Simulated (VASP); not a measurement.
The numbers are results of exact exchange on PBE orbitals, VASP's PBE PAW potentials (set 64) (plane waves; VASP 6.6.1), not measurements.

VASP input:

### POSCAR
```
C
2.460
  0.5000000000  -0.8660252033   0.0000000000
  0.5000000000   0.8660252033   0.0000000000
  0.0000000000   0.0000000000   2.5639837398
C
4
Cart
  0.0000000000   0.0000000000   0.6409959350
  0.0000000000   0.0000000000   1.9229878049
  0.5000000000   0.2886756451   0.6409959350
  0.5000000000  -0.2886756451   1.9229878049
```

File KPOINTS:
```
Automatic mesh
0
Gamma
6 6 2
0 0 0
```

**INCAR**
```
! general
SYSTEM   = C
PREC     = Normal
ENCUT    = 500
LREAL    = F
LASPH    = T
ISYM     = 3

! electronic loop
EDIFF    = 1E-8
NELM     = 1
ALGO     = Eigenval

! smearing
ISMEAR   = -1
SIGMA    = 0.1

! functional
GGA      = PE
AGGAC    = 0.0
ALDAC    = 0.0
LHFCALC  = T
AEXX     = 1.0
PRECFOCK = Normal

! output
LWAVE    = F
LCHARG   = F
```

POTCAR, in this order: C_GW_new (PBE.64 set). Program: vasp_std. Read from the step before: WAVECAR.

What VASP printed:

**OUTCAR**
```
 ion  position               nearest neighbor table
   1  0.000  0.000  0.250-   3 1.42   3 1.42   3 1.42
   2  0.000  0.000  0.750-   4 1.42   4 1.42   4 1.42
   3  0.333  0.667  0.250-   1 1.42   1 1.42   1 1.42
   4  0.667  0.333  0.750-   2 1.42   2 1.42   2 1.42
  LATTYP: Found a hexagonal cell.
 ALAT       =     2.4599995728
 C/A-ratio  =     2.5639841851
 Subroutine PRICEL returns:
 Original cell was already a primitive cell.
 Subroutine GETGRP returns: Found 24 space group operations
The static configuration has the point symmetry D_3d.
 The point group associated with its full space group is D_6h.
The dynamic configuration has the point symmetry D_3d.
 Subroutine INISYM returns: Found 24 space group operations
 Subroutine IBZKPT returns following result:
 Found     14 irreducible k-points:

 Following reciprocal coordinates:
            Coordinates               Weight
  0.000000  0.000000  0.000000      1.000000
  0.166667 -0.000000  0.000000      6.000000
  0.333333  0.000000  0.000000      6.000000
  0.500000  0.000000  0.000000      3.000000
  0.166667  0.166667  0.000000      6.000000
...
```

**OSZICAR**
```
       N       E                     dE             d eps       ncg     rms          rms(c)
EIG:   1    -0.607775069282E+02   -0.60778E+02    0.00000E+00     0   0.000E+00
   1 F= -.60777507E+02 E0= -.60766102E+02  d E =-.228094E-01
```

File OUTCAR:
```
------------------------ aborting loop because EDIFF is reached ----------------------------------------
  volume of cell :       33.06
      direct lattice vectors                 reciprocal lattice vectors
     1.230000000 -2.130422000  0.000000000     0.406504065 -0.234695286  0.000000000
     1.230000000  2.130422000  0.000000000     0.406504065  0.234695286  0.000000000
     0.000000000  0.000000000  6.307400000     0.000000000  0.000000000  0.158543933
 POSITION                                       TOTAL-FORCE (eV/Angst)
 -----------------------------------------------------------------------------------
      0.00000      0.00000      1.57685        -0.000000      0.000000     -0.000000
      0.00000      0.00000      4.73055         0.000000     -0.000000      0.000000
      1.23000      0.71014      1.57685        -0.000000     -0.000000     -0.000000
      1.23000     -0.71014      4.73055         0.000000      0.000000      0.000000
 -----------------------------------------------------------------------------------
    total drift:                                0.000000      0.000000     -0.000000
  FREE ENERGIE OF THE ION-ELECTRON SYSTEM (eV)
  ---------------------------------------------------
  free  energy   TOTEN  =       -60.7775069282 eV

  energy  without entropy=      -60.7546974918  energy(sigma->0) =      -60.76610221

  exchange ACFDT corr.  =        -0.15061035  see jH, gK, PRB 81, 115126
```
(Selected blocks of OUTCAR.)

The mesh is coarse, so the exact-exchange energy may not be converged in k-points. This step gives no correlation energy.

The compound is C in the graphite structure. This cell is one point of a scan of the layer spacing at fixed a, with c at 0.94 of its reference value. The k-mesh is coarse (spacing up to 0.50 per Å, 2π included), so the numbers may not be converged in it.
